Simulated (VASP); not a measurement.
Level of theory: PBE GGA, VASP's PBE PAW potentials (set 64) (plane waves; VASP 6.6.1).

VASP ran on this input.

KPOINTS:
```
Automatic mesh
0
Gamma
6 6 6
0 0 0
```

**POSCAR**
```
Cu3Au
1
    3.8250000000     0.0000000000     0.0000000000
    0.0000000000     3.8250000000     0.0000000000
    0.0000000000     0.0000000000     3.8250000000
Cu Au
3 1
Direct
  0.0000000000   0.5000000000   0.5000000000
  0.5000000000   0.0000000000   0.5000000000
  0.5000000000   0.5000000000   0.0000000000
  0.0000000000   0.0000000000   0.0000000000
```

### INCAR
```
SYSTEM  =  Cu3Au
PREC  =  Accurate; ENCUT  =  400; LREAL  =  F
LASPH  =  T
EDIFF  =  1E-6; NELM  =  100; ALGO  =  Normal
LMAXMIX  =  6
ISMEAR  =  1; SIGMA  =  0.1
GGA  =  PE
ISIF  =  2
LWAVE  =  F; LCHARG  =  F
```

POTCAR, in this order: Cu Au (PBE.64 set). Program: vasp_std.

Output

### OUTCAR
```
 ion  position               nearest neighbor table
   1  0.000  0.500  0.500-   2 2.70   3 2.70   4 2.70   3 2.70   4 2.70   2 2.70   4 2.70   4 2.70
                             2 2.70   3 2.70   3 2.70   2 2.70
   2  0.500  0.000  0.500-   1 2.70   3 2.70   4 2.70   3 2.70   4 2.70   1 2.70   3 2.70   3 2.70
                             1 2.70   4 2.70   4 2.70   1 2.70
   3  0.500  0.500  0.000-   1 2.70   2 2.70   4 2.70   1 2.70   2 2.70   2 2.70   4 2.70   2 2.70
                             1 2.70   4 2.70   1 2.70   4 2.70
   4  0.000  0.000  0.000-   1 2.70   2 2.70   3 2.70   1 2.70   2 2.70   1 2.70   3 2.70   1 2.70
                             2 2.70   3 2.70   2 2.70   3 2.70
  LATTYP: Found a simple cubic cell.
 ALAT       =     3.8250000000
 Subroutine PRICEL returns:
 Original cell was already a primitive cell.
 Subroutine GETGRP returns: Found 48 space group operations
The static configuration has the point symmetry O_h .
The dynamic configuration has the point symmetry O_h .
 Subroutine INISYM returns: Found 48 space group operations
 Subroutine IBZKPT returns following result:
 Found     20 irreducible k-points:

 Following reciprocal coordinates:
            Coordinates               Weight
  0.000000  0.000000  0.000000      1.000000
  0.166667  0.000000  0.000000      6.000000
  0.333333  0.000000  0.000000      6.000000
...
```

File OSZICAR:
```
       N       E                     dE             d eps       ncg     rms          rms(c)
DAV:   1     0.331446382961E+03    0.33145E+03   -0.17291E+04  1056   0.221E+03
DAV:   2     0.153456727252E+02   -0.31610E+03   -0.30705E+03  1048   0.408E+02
DAV:   3    -0.160847661003E+02   -0.31430E+02   -0.29976E+02  1346   0.165E+02
DAV:   4    -0.170979888653E+02   -0.10132E+01   -0.10090E+01  1400   0.337E+01
DAV:   5    -0.171111164528E+02   -0.13128E-01   -0.13122E-01  1462   0.319E+00    0.145E+01
DAV:   6    -0.157771032057E+02    0.13340E+01   -0.27387E+01  1206   0.115E+02    0.755E+00
DAV:   7    -0.145744474442E+02    0.12027E+01   -0.69631E+00  1252   0.858E+01    0.427E+00
DAV:   8    -0.145809013340E+02   -0.64539E-02   -0.49546E-01  1380   0.741E+00    0.296E+00
DAV:   9    -0.145936500346E+02   -0.12749E-01   -0.33796E-01  1594   0.137E+01    0.209E+00
DAV:  10    -0.145551827834E+02    0.38467E-01   -0.17135E-01  1680   0.112E+01    0.139E-01
DAV:  11    -0.145564398101E+02   -0.12570E-02   -0.16980E-02  1392   0.146E+00    0.216E-01
DAV:  12    -0.145562907234E+02    0.14909E-03   -0.32755E-04  1438   0.203E-01    0.992E-02
DAV:  13    -0.145562294375E+02    0.61286E-04   -0.23097E-04  1430   0.153E-01    0.196E-02
DAV:  14    -0.145562298308E+02   -0.39322E-06   -0.23741E-05  1186   0.479E-02    0.103E-02
DAV:  15    -0.145562299307E+02   -0.99943E-07   -0.50490E-07   578   0.148E-02
   1 F= -.14556230E+02 E0= -.14556516E+02  d E =0.859278E-03
```

**OUTCAR**
```
------------------------ aborting loop because EDIFF is reached ----------------------------------------
  FORCE on cell =-STRESS in cart. coord.  units (eV):
  Direction    XX          YY          ZZ          XY          YZ          ZX
  --------------------------------------------------------------------------------------
  Total       -1.6849578     -1.6849578     -1.6849578      0.0000000     -0.0000000     -0.0000000
  in kB      -48.2397764    -48.2397764    -48.2397764      0.0000000     -0.0000000     -0.0000000
  external PRESSURE =     -48.2397764 kB  Pullay stress =       0.0000000 kB
  volume of cell :       55.96
      direct lattice vectors                 reciprocal lattice vectors
     3.825000000  0.000000000  0.000000000     0.261437908  0.000000000  0.000000000
     0.000000000  3.825000000  0.000000000     0.000000000  0.261437908  0.000000000
     0.000000000  0.000000000  3.825000000     0.000000000  0.000000000  0.261437908
  FREE ENERGIE OF THE ION-ELECTRON SYSTEM (eV)
  ---------------------------------------------------
  free  energy   TOTEN  =       -14.5562299307 eV

  energy  without entropy=      -14.5570892091  energy(sigma->0) =      -14.55651636
```
(Selected blocks of OUTCAR.)

The compound is Cu3Au in the L1_2 structure. The cell was not relaxed at this level.
